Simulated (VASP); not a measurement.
VASP runs on FeO (space group Fm-3m) share one base input (LDA (Ceperley-Alder, Perdew-Zunger), plane waves, VASP's LDA PAW potentials (set 64)) and change the settings named in each case.

**INCAR**
```
! general
SYSTEM =FeO
PREC   =Accurate
ENCUT  =400   ! plane-wave cut-off (eV)
LREAL  =F   ! projection in real space or not
LASPH  =T

! electronic loop
EDIFF  =1E-6
NELM   =100
ALGO   =Normal
LMAXMIX=4

! smearing
ISMEAR =-1   ! Fermi-Dirac
SIGMA  =0.01   ! width (eV)

! spin
ISPIN  =2
MAGMOM =4.0 -4.0 2*0.0

! ions
ISIF   =2

! output
LWAVE  =F
LCHARG =F
LORBIT =11   ! lm-projected
```

**POSCAR**
```
FeO
1.0
  4.3300000000   2.1650000000   2.1650000000
  2.1650000000   4.3300000000   2.1650000000
  2.1650000000   2.1650000000   4.3300000000
Fe O
2 2
Cart
  0.0000000000   0.0000000000   0.0000000000
  4.3300000000   4.3300000000   4.3300000000
  2.1650000000   2.1650000000   2.1650000000
  6.4950000000   6.4950000000   6.4950000000
```

**KPOINTS**
```
Regular mesh
0
gamma
 5 5 5
```

POTCAR, in this order: Fe O (LDA.64 set). Program: vasp_std.

```
change                                                                 E(σ→0) (eV/atom)  pressure (GPa)    −TS (eV)
---------------------------------------------------------------------  ----------------  --------------  ----------
base run                                                                        -8.1866          -25.15     -0.0045
GGA = PS, POTCAR Fe O (PBE.64 set)                                              -7.8921          -17.63     -0.0036
KPOINTS 3×3×3 Γ-centred mesh                                                    -8.2157          -26.12      0.0000
LDAU = .TRUE., LDAUJ = 0 0, LDAUL = 2 -1, LDAUTYPE = 2, LDAUU = 2.0 0           -7.6333      (withheld)     -0.0022
```

**Question.** One entry is withheld; supply it.

**Answer.** 
- LDAU = .TRUE., LDAUJ = 0 0, LDAUL = 2 -1, LDAUTYPE = 2, LDAUU = 2.0 0, pressure (GPa): -22.41

Energies of different potentials or functionals have different zeros.  At 400 eV the pressure can carry a Pulay error. The −TS term is not converged with the k-mesh, so its changes between rows say little about the physics.

Left out are runs that ran out of time, are held back, or changed the cell or the kind of run, fixed moments of cells without a moment, rows past the twelfth, gaps on odd meshes, pressures of charged cells and columns that move by less than the noise.

The structure is a typed FeO crystal (Fm-3m). The cell was not relaxed at this level. The spin order is the one that the start imposed; others were not tried in this run.
